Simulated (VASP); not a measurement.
Method: PBEsol GGA, VASP's PBE PAW potentials (set 64) (plane waves; VASP).

The input files of a VASP run:

### INCAR
```
# general
SYSTEM =CdIn2O4
PREC   =Accurate
ENCUT  =600
LREAL  =Auto
LASPH  =.True.

# electronic loop
EDIFF  =1E-6
NELM   =100
ALGO   =Normal
LMAXMIX=4

# smearing
ISMEAR =0
SIGMA  =0.01

# functional
GGA    =PS

# ions
ISIF   =2

# output
LWAVE  =.False.
LCHARG =.False.
```

### POSCAR
```
CdIn2O4
1
    0.0000000000     4.6912520000     4.6912520000
    4.6912520000     0.0000000000     4.6912520000
    4.6912520000     4.6912520000     0.0000000000
Cd In O
2 4 8
Direct
  0.2500000000   0.2500000000   0.2500000000
  0.0000000000   0.0000000000   0.0000000000
  0.1250000000   0.6250000000   0.6250000000
  0.6250000000   0.6250000000   0.1250000000
  0.6250000000   0.1250000000   0.6250000000
  0.6250000000   0.6250000000   0.6250000000
  0.8617500000   0.8617500000   0.8617500000
  0.8352500000   0.3882500000   0.3882500000
  0.8617500000   0.8617500000   0.4147500000
  0.3882500000   0.8352500000   0.3882500000
  0.4147500000   0.8617500000   0.8617500000
  0.3882500000   0.3882500000   0.3882500000
  0.8617500000   0.4147500000   0.8617500000
  0.3882500000   0.3882500000   0.8352500000
```

KPOINTS:
```
Automatic mesh
0
Gamma
3 3 3
0.5 0.5 0.5
```

POTCAR, in this order: Cd In_d O (PBE.64 set). Program: vasp_std.

What VASP printed:

File OSZICAR:
```
       N       E                     dE             d eps       ncg     rms          rms(c)
DAV:   1     0.193678964974E+04    0.19368E+04   -0.63225E+04   912   0.240E+03
DAV:   2     0.324858318220E+03   -0.16119E+04   -0.15433E+04   944   0.697E+02
DAV:   3    -0.486539455442E+02   -0.37351E+03   -0.35954E+03   958   0.288E+02
DAV:   4    -0.879701020698E+02   -0.39316E+02   -0.38690E+02  1182   0.968E+01
DAV:   5    -0.890895456014E+02   -0.11194E+01   -0.11124E+01  1096   0.174E+01    0.245E+01
DAV:   6    -0.768004011456E+02    0.12289E+02   -0.53039E+01  1552   0.619E+01    0.173E+01
DAV:   7    -0.768983828152E+02   -0.97982E-01   -0.60328E+00  1024   0.133E+01    0.709E+00
DAV:   8    -0.767512186502E+02    0.14716E+00   -0.89602E-01  1392   0.484E+00    0.408E+00
DAV:   9    -0.767064878268E+02    0.44731E-01   -0.21375E-01  1304   0.382E+00    0.820E-01
DAV:  10    -0.767008094041E+02    0.56784E-02   -0.56707E-02  1192   0.183E+00    0.337E-01
DAV:  11    -0.767014318828E+02   -0.62248E-03   -0.33909E-03  1000   0.346E-01    0.203E-01
DAV:  12    -0.767017865351E+02   -0.35465E-03   -0.61405E-04  1176   0.193E-01    0.356E-02
DAV:  13    -0.767017740729E+02    0.12462E-04   -0.89981E-05  1408   0.627E-02    0.272E-02
DAV:  14    -0.767017770565E+02   -0.29836E-05   -0.22892E-05  1008   0.220E-02    0.798E-03
DAV:  15    -0.767017770288E+02    0.27714E-07   -0.18283E-06   696   0.111E-02
   1 F= -.76701777E+02 E0= -.76701777E+02  d E =-.867874E-73
```

**OUTCAR**
```
------------------------ aborting loop because EDIFF is reached ----------------------------------------
  FORCE on cell =-STRESS in cart. coord.  units (eV):
  Direction    XX          YY          ZZ          XY          YZ          ZX
  --------------------------------------------------------------------------------------
  Total       -9.4304831     -9.4304831     -9.4304831      0.0000000      0.0000000     -0.0000000
  in kB      -73.1725586    -73.1725586    -73.1725586      0.0000000      0.0000000     -0.0000000
  external PRESSURE =     -73.1725586 kB  Pullay stress =       0.0000000 kB
  volume of cell :      206.49
      direct lattice vectors                 reciprocal lattice vectors
     0.000000000  4.691252000  4.691252000    -0.106581356  0.106581356  0.106581356
     4.691252000  0.000000000  4.691252000     0.106581356 -0.106581356  0.106581356
     4.691252000  4.691252000  0.000000000     0.106581356  0.106581356 -0.106581356
 POSITION                                       TOTAL-FORCE (eV/Angst)
 -----------------------------------------------------------------------------------
      2.34563      2.34563      2.34563        -0.000000     -0.000000     -0.000000
      0.00000      0.00000      0.00000        -0.000000     -0.000000     -0.000000
      5.86407      3.51844      3.51844        -0.000000     -0.000000     -0.000000
      3.51844      3.51844      5.86407        -0.000000     -0.000000     -0.000000
      3.51844      5.86407      3.51844        -0.000000     -0.000000     -0.000000
      5.86407      5.86407      5.86407        -0.000000     -0.000000     -0.000000
      8.08537      8.08537      8.08537        -0.077975     -0.077975     -0.077975
      3.64276      5.73975      5.73975         0.077975     -0.077975     -0.077975
      5.98838      5.98838      8.08537         0.077975      0.077975     -0.077975
      5.73975      3.64276      5.73975        -0.077975      0.077975     -0.077975
      8.08537      5.98838      5.98838        -0.077975      0.077975      0.077975
      3.64276      3.64276      3.64276         0.077975      0.077975      0.077975
      5.98838      8.08537      5.98838         0.077975     -0.077975      0.077975
      5.73975      5.73975      3.64276        -0.077975     -0.077975      0.077975
 -----------------------------------------------------------------------------------
    total drift:                                0.000000     -0.000000      0.000000
  FREE ENERGIE OF THE ION-ELECTRON SYSTEM (eV)
  ---------------------------------------------------
  free  energy   TOTEN  =       -76.7017770288 eV

  energy  without entropy=      -76.7017770288  energy(sigma->0) =      -76.70177703
```
(Selected blocks of OUTCAR.)

The structure comes from a computed database's CdIn2O4 entry; how it stands against other phases isn't given here. The cell was not relaxed at this level. The run is one of a series of settings (ENCUT = 600 against the base run), some of them coarse on purpose.
